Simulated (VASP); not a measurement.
# HfTe2 in VASP: further runs

The runs below take HfTe2 through single point, with PBE+D3(BJ).

Program: VASP 6.6.1. These are calculated values, not measurements. Logs are shortened: lines on timing, memory, paths and dates and some standing lists are left out, and cuts for length are marked.

## (1) Starting point

The cell holds a slab with vacuum, 3 atoms: a = 3.905 Å, b = 3.905 Å, c = 32.000 Å, α = 90.00°, β = 90.00°, γ = 120.00°.

The cell was built by a generator and needn't be a form met in nature.

## (2) Single point, PBE+D3(BJ)

INCAR

```
ALGO = Fast
DIPOL = 0.5 0.5 0.500
EDIFF = 1E-7
ENCUT = 520
GGA = PE
IDIPOL = 3
ISIF = 2
ISMEAR = 0
IVDW = 12
LASPH = T
LCHARG = F
LDIPOL = T
LREAL = F
LWAVE = F
NBANDS = 18
NELM = 100
PREC = Accurate
SIGMA = 0.1
```

KPOINTS

```
k-points
0
Gamma
  12 12 1
```

POSCAR

```
HfTe2
1.0
    3.9048264397      0.0000000000      0.0000000000
   -1.9524132199      3.3816788942      0.0000000000
    0.0000000000      0.0000000000     32.0000000000
Hf Te
1 2
Direct
    0.0000000000      0.0000000000      0.5000000000
    0.3333333333      0.6666666667      0.5560935998
    0.6666666667      0.3333333333      0.4439064002
```

Potentials or basis: VASP PAW PBE potentials, release 64 (Hf_pv, Te).

The run is started by

```sh
$ cat potpaw_PBE.64/Hf_pv/POTCAR potpaw_PBE.64/Te/POTCAR > POTCAR
$ mpirun -np 1 vasp_std > vasp.out
```

OUTCAR:

```text
EDIFF = 1E-7
   ENCUT = 520
   GGA = PE
   ISIF = 2
   ISMEAR = 0
   IVDW = 12
   LASPH = T
   LREAL = F
   NELM = 100
   PREC = Accurate
 IVDW          = 12

 ion  position               nearest neighbor table
   1  0.000  0.000  0.500-   2 2.88   3 2.88   3 2.88   2 2.88   3 2.88   2 2.88
   2  0.333  0.667  0.556-   1 2.88   1 2.88   1 2.88
   3  0.667  0.333  0.444-   1 2.88   1 2.88   1 2.88

  LATTYP: Found a hexagonal cell.
 ALAT       =     3.9048264397
 C/A-ratio  =     8.1949865107

  Lattice vectors:

 A1 = (   3.9048264397,   0.0000000000,   0.0000000000)
 A2 = (  -1.9524132199,   3.3816788942,   0.0000000000)
 A3 = (   0.0000000000,   0.0000000000,  32.0000000000)

Analysis of symmetry for initial positions (statically):
=====================================================================
 Subroutine PRICEL returns:
 Original cell was already a primitive cell.

 Routine SETGRP: Setting up the symmetry group for a
 hexagonal supercell.

 Subroutine GETGRP returns: Found 12 space group operations
 (whereof 12 operations were pure point group operations)
 out of a pool of 24 trial point group operations.

The static configuration has the point symmetry D_3d.

Analysis of symmetry for dynamics (positions and initial velocities):
=====================================================================
 Subroutine PRICEL returns:
 Original cell was already a primitive cell.

 Routine SETGRP: Setting up the symmetry group for a
 hexagonal supercell.

 Subroutine GETGRP returns: Found 12 space group operations
 (whereof 12 operations were pure point group operations)
 out of a pool of 24 trial point group operations.

The dynamic configuration has the point symmetry D_3d.

 Subroutine INISYM returns: Found 12 space group operations
 (whereof 12 operations are pure point group operations),
 and found     1 'primitive' translations

----------------------------------------------------------------------------------------

                                     Primitive cell

  volume of cell :     422.5558

  direct lattice vectors                    reciprocal lattice vectors
     3.904826440  0.000000000  0.000000000     0.256093328  0.147855552  0.000000000
    -1.952413220  3.381678894  0.000000000     0.000000000  0.295711104  0.000000000
     0.000000000  0.000000000 32.000000000     0.000000000  0.000000000  0.031250000

  length of vectors
     3.904826440  3.904826440 32.000000000     0.295711104  0.295711104  0.031250000

  position of ions in fractional coordinates (direct lattice)
     0.000000000  0.000000000  0.500000000
     0.333333333  0.666666667  0.556093600
     0.666666667  0.333333333  0.443906400

  ion indices of the primitive-cell ions
   primitive index   ion index
                 1           1
                 2           2
                 3           3

----------------------------------------------------------------------------------------

 KPOINTS: k-points

Automatic generation of k-mesh.
 Grid dimensions read from file:
 generate k-points for:   12   12    1

 Generating k-lattice:

  Cartesian coordinates                     Fractional coordinates (reciprocal lattice)
     0.021341111  0.012321296  0.000000000     0.083333333 -0.000000000  0.000000000
     0.000000000  0.024642592  0.000000000     0.000000000  0.083333333  0.000000000
     0.000000000  0.000000000  0.031250000     0.000000000  0.000000000  1.000000000

  Length of vectors
     0.024642592  0.024642592  0.031250000

  Shift w.r.t. Gamma in fractional coordinates (k-lattice)
     0.000000000  0.000000000  0.000000000

 Subroutine IBZKPT returns following result:
 ===========================================

 Found     19 irreducible k-points:

 Following reciprocal coordinates:
            Coordinates               Weight
  0.000000  0.000000  0.000000      1.000000
  0.083333  0.000000  0.000000      6.000000
  0.166667  0.000000  0.000000      6.000000
  0.250000  0.000000  0.000000      6.000000
  0.333333  0.000000  0.000000      6.000000
  0.416667  0.000000  0.000000      6.000000
[... 11 lines left out ...]
  0.333333  0.250000  0.000000     12.000000
  0.333333  0.333333  0.000000      2.000000
   k-points           NKPTS =     19   k-points in BZ     NKDIM =     19   number of bands    NBANDS=     18
   number of dos      NEDOS =    301   number of ions     NIONS =      3
   total plane-waves  NPLWV = 216000
   dimension x,y,z NGX =    30 NGY =   30 NGZ =  240
   dimension x,y,z NGXF=    60 NGYF=   60 NGZF=  480
   ions per type =               1   2
   NGX,Y,Z   is equivalent  to a cutoff of  12.77, 12.77, 12.47 a.u.
   NGXF,Y,Z  is equivalent  to a cutoff of  25.54, 25.54, 24.94 a.u.
 SYSTEM =  unknown system
   PREC   = accura    normal or accurate (medium, high low for compatibility)
   ISTART =      0    job   : 0-new  1-cont  2-samecut
   ICHARG =      2    charge: 1-file 2-atom 10-const
   ISPIN  =      1    spin polarized calculation?
   LNONCOLLINEAR =      F non collinear calculations
   LSORBIT =      F    spin-orbit coupling
   LASPH  =      T    aspherical Exc in radial PAW
   ENCUT  =  520.0 eV  38.22 Ry    6.18 a.u.   7.26  7.26 59.50*2*pi/ulx,y,z
   NELM   =    100;   NELMIN=  2; NELMDL= -5     # of ELM steps
   EDIFF  = 0.1E-06   stopping-criterion for ELM
   LREAL  =      F    real-space projection
   EDIFFG = 0.1E-05   stopping-criterion for IOM
   NSW    =      0    number of steps for IOM
   IBRION =     -1    ionic relax: 0-MD 1-quasi-New 2-CG
   NFREE  =      0    steps in history (QN), initial steepest desc. (CG)
   ISIF   =      2    stress and relaxation
   ISYM   =      2    0-nonsym 1-usesym 2-fastsym
   POTIM  = 0.5000    time-step for ionic-motion
   TEBEG  =    0.0;   TEEND  =   0.0 temperature during run
   PSTRESS=    0.0 pullay stress
   NELECT =      22.0000    total number of electrons
   NUPDOWN=      -1.0000    fix difference up-down
   EMIN   =  10.00;   EMAX   =-10.00  energy-range for DOS
   EFERMI =   0.00;   METHOD = LEGACY
   ISMEAR =     0;   SIGMA  =   0.10  broadening in eV -4-tet -1-fermi 0-gaus
   EFERMI_NEDOS =   21; number of points for ismear=-14 and -15
   IALGO  =     68    algorithm
   IMIX   =      4    mixing-type and parameters
     AMIX     =   0.40;   BMIX     =  1.00
     AMIX_MAG =   1.60;   BMIX_MAG =  1.00
  volume/ion in A,a.u.               =     140.85       950.52
  Fermi-wavevector in a.u.,A,eV,Ry     =   0.611300  1.155189  5.084329  0.373688
  Thomas-Fermi vector in A             =   1.667175
   LORBIT       =      0    0 simple, 1 ext, 2 COOP (PROOUT), +10 PAW based schemes
   GGA     = PE    functional components
   LHFCALC =     F    Hartree Fock is set to
   AEXX    =    0.0000 exact exchange contribution
   IVDW    =    12    specifies the selected vdW correction
   LEPSILON=     F    determine dielectric tensor
   LRPA    =     F    only Hartree local field effects (RPA)
 non-spin polarized calculation
 RMM-DIIS sequential band-by-band and
 Gauss-broadening in eV      SIGMA  =   0.10
  energy-cutoff  :      520.00
  volume of cell :      422.56
 maximum number of plane-waves:     11427
 NGX is ok and might be reduce to    30
   NGX = 15   NGY = 15   NGZ =119

 number of electron      21.9999999 magnetization

 dipolmoment           0.000000      0.000000     -0.000000 electrons x Angstroem

 Free energy of the ion-electron system (eV)
  ---------------------------------------------------
  ext. energy  EPLUGINS =         0.00000000
  ---------------------------------------------------
  free energy    TOTEN  =       -18.65516694 eV

  energy without entropy =      -18.64996937  energy(sigma->0) =      -18.65256816

 E-fermi :  -2.5171     XC(G=0):  -2.3901

 val. band max:       -2.5472120658   @ k =   0.4167   0.0000   0.0000
 cond. band min:      -2.4505253969   @ k =   0.0833   0.0000   0.0000
 fundamental gap:      0.0966866688
 Fermi energy:        -2.5170647590

 k-point     1 :       0.0000    0.0000    0.0000
  band No.  band energies     occupation
      1     -34.0265      2.00000
      2     -34.0265      2.00000
      3     -34.0179      2.00000
      4     -14.5662      2.00000
      5     -13.5841      2.00000
      6      -7.1215      2.00000
[... 10 lines left out ...]
     17       1.7901      0.00000
     18       2.2438      0.00000

 k-point     2 :       0.0833    0.0000    0.0000
  band No.  band energies     occupation
      1     -34.0318      2.00000
      2     -34.0277      2.00000
      3     -34.0167      2.00000
      4     -14.4914      2.00000
      5     -13.5548      2.00000
      6      -7.0323      2.00000
[... 10 lines left out ...]
     17       1.5926      0.00000
     18       1.9202      0.00000

 k-point     3 :       0.1667    0.0000    0.0000
  band No.  band energies     occupation
      1     -34.0464      2.00000
      2     -34.0311      2.00000
      3     -34.0135      2.00000
      4     -14.2763      2.00000
      5     -13.4717      2.00000
      6      -6.7818      2.00000
[... 10 lines left out ...]
     17       1.9947      0.00000
     18       2.2515      0.00000

 k-point     4 :       0.2500    0.0000    0.0000
  band No.  band energies     occupation
      1     -34.0662      2.00000
      2     -34.0357      2.00000
      3     -34.0091      2.00000
      4     -13.9532      2.00000
      5     -13.3497      2.00000
      6      -6.4770      2.00000
[... 10 lines left out ...]
     17       2.4464      0.00000
     18       2.5624      0.00000

 k-point     5 :       0.3333    0.0000    0.0000
  band No.  band energies     occupation
      1     -34.0859      2.00000
      2     -34.0403      2.00000
      3     -34.0047      2.00000
      4     -13.5902      2.00000
      5     -13.2077      2.00000
      6      -6.7440      2.00000
[... 10 lines left out ...]
     17       1.7834      0.00000
     18       2.7921      0.00000

 k-point     6 :       0.4167    0.0000    0.0000
  band No.  band energies     occupation
      1     -34.1002      2.00000
      2     -34.0436      2.00000
      3     -34.0015      2.00000
      4     -13.3165      2.00000
      5     -13.0562      2.00000
      6      -7.3570      2.00000
[... 10 lines left out ...]
     17       2.0266      0.00000
     18       2.2467      0.00000

 k-point     7 :       0.5000    0.0000    0.0000
  band No.  band energies     occupation
      1     -34.1054      2.00000
      2     -34.0449      2.00000
      3     -34.0003      2.00000
      4     -13.2312      2.00000
      5     -12.9692      2.00000
      6      -7.6094      2.00000
[... 10 lines left out ...]
     17       1.8539      0.00000
     18       3.0758      0.00000

 k-point     8 :       0.0833    0.0833    0.0000
  band No.  band energies     occupation
      1     -34.0415      2.00000
      2     -34.0303      2.00000
      3     -34.0145      2.00000
      4     -14.3463      2.00000
      5     -13.4986      2.00000
      6      -6.8612      2.00000
[... 10 lines left out ...]
     17       1.8749      0.00000
     18       2.1512      0.00000
[... 124 lines left out ...]
     17       2.5971      0.00000
     18       3.2023      0.00000

 k-point    15 :       0.3333    0.1667    0.0000
  band No.  band energies     occupation
      1     -34.0952      2.00000
      2     -34.0552      2.00000
      3     -34.0003      2.00000
      4     -13.1895      2.00000
      5     -13.0356      2.00000
      6      -7.1231      2.00000
[... 10 lines left out ...]
     17       2.4518      0.00000
     18       3.1446      0.00000

 k-point    16 :       0.4167    0.1667    0.0000
  band No.  band energies     occupation
      1     -34.0987      2.00000
      2     -34.0573      2.00000
      3     -33.9993      2.00000
      4     -13.1196      2.00000
      5     -12.9543      2.00000
      6      -7.3292      2.00000
[... 10 lines left out ...]
     17       2.6984      0.00000
     18       2.8985      0.00000

 k-point    17 :       0.2500    0.2500    0.0000
  band No.  band energies     occupation
      1     -34.0903      2.00000
      2     -34.0601      2.00000
      3     -34.0003      2.00000
      4     -13.1647      2.00000
      5     -13.0685      2.00000
      6      -6.8475      2.00000
[... 10 lines left out ...]
     17       2.4788      0.00000
     18       3.3722      0.00000

 k-point    18 :       0.3333    0.2500    0.0000
  band No.  band energies     occupation
      1     -34.0910      2.00000
      2     -34.0683      2.00000
      3     -33.9987      2.00000
      4     -13.0304      2.00000
      5     -12.9697      2.00000
      6      -6.9949      2.00000
[... 10 lines left out ...]
     17       2.4428      0.00000
     18       3.4138      0.00000

 k-point    19 :       0.3333    0.3333    0.0000
  band No.  band energies     occupation
      1     -34.0813      2.00000
      2     -34.0813      2.00000
      3     -33.9982      2.00000
      4     -12.9578      2.00000
      5     -12.9578      2.00000
      6      -6.7776      2.00000
[... 10 lines left out ...]
     17       2.1924      0.00000
     18       4.3940      0.00000

------------------------ aborting loop because EDIFF is reached ----------------------------------------

 vacuum level on the upper side and lower side of the slab       (xc-potential included)        -0.006        -0.006

 Edisp (eV)   -0.91228

 E8    (eV) :    -0.4654

  FORCE on cell =-STRESS in cart. coord.  units (eV):
  Direction    XX          YY          ZZ          XY          YZ          ZX
  --------------------------------------------------------------------------------------
  -------------------------------------------------------------------------------------
  Total      -0.10215    -0.10215    -0.09618     0.00000    -0.00000    -0.00000
  in kB      -0.38733    -0.38733    -0.36469     0.00000    -0.00000    -0.00000
  external pressure =       -0.38 kB  Pullay stress =        0.00 kB

 VOLUME and BASIS-vectors are now :
 -----------------------------------------------------------------------------
  energy-cutoff  :      520.00
  volume of cell :      422.56
      direct lattice vectors                 reciprocal lattice vectors
     3.904826440  0.000000000  0.000000000     0.256093328  0.147855552  0.000000000
    -1.952413220  3.381678894  0.000000000     0.000000000  0.295711104  0.000000000
     0.000000000  0.000000000 32.000000000     0.000000000  0.000000000  0.031250000

 POSITION                                       TOTAL-FORCE (eV/Angst)
 -----------------------------------------------------------------------------------
      0.00000      0.00000     16.00000         0.000000      0.000000      0.000000
     -0.00000      2.25445     17.79500         0.000000     -0.000000     -0.024669
      1.95241      1.12723     14.20500        -0.000000      0.000000      0.024669
 -----------------------------------------------------------------------------------
    total drift:                               -0.000000      0.000000     -0.000000

  FREE ENERGIE OF THE ION-ELECTRON SYSTEM (eV)
  ---------------------------------------------------
  free  energy   TOTEN  =       -19.5674427265 eV

  energy  without entropy=      -19.5622451555  energy(sigma->0) =      -19.56484394

 vacuum level on the upper side and lower side of the slab         2.167         2.167
```

Run time: 15 min. Hardware: 1 thread of Intel Xeon Platinum 8375C at 2.90GHz (Ice Lake), shared host; peak memory 0.59 GiB.

Results:

```yaml
Free_energy: -19.5674 eV
Largest_force: 0.025 eV/Å
Band_gap_on_the_k_mesh: none (metal or under the smearing width)
Dispersion_energy_per_atom: -0.304 eV
```

Forces in eV/Å, atoms in the order of the input:
```
Hf   0.000  0.000  0.000
Te   0.000  0.000 -0.025
Te   0.000  0.000  0.025
```

Levels at points of the mesh, in eV from the Fermi level:
```
           k point  band 7  band 8  band 9  band 10  band 11  band 12  band 13  band 14  band 15  band 16
(0.00, 0.00, 0.00)   -1.94   -1.94   -1.56     0.47     0.47     0.93     0.98     0.98     3.82     4.19
(0.50, 0.00, 0.00)   -3.78   -2.67   -2.15    -1.89    -0.97    -0.07     2.59     2.71     3.46     4.30
```

(Part 1 of 2 ends here.)
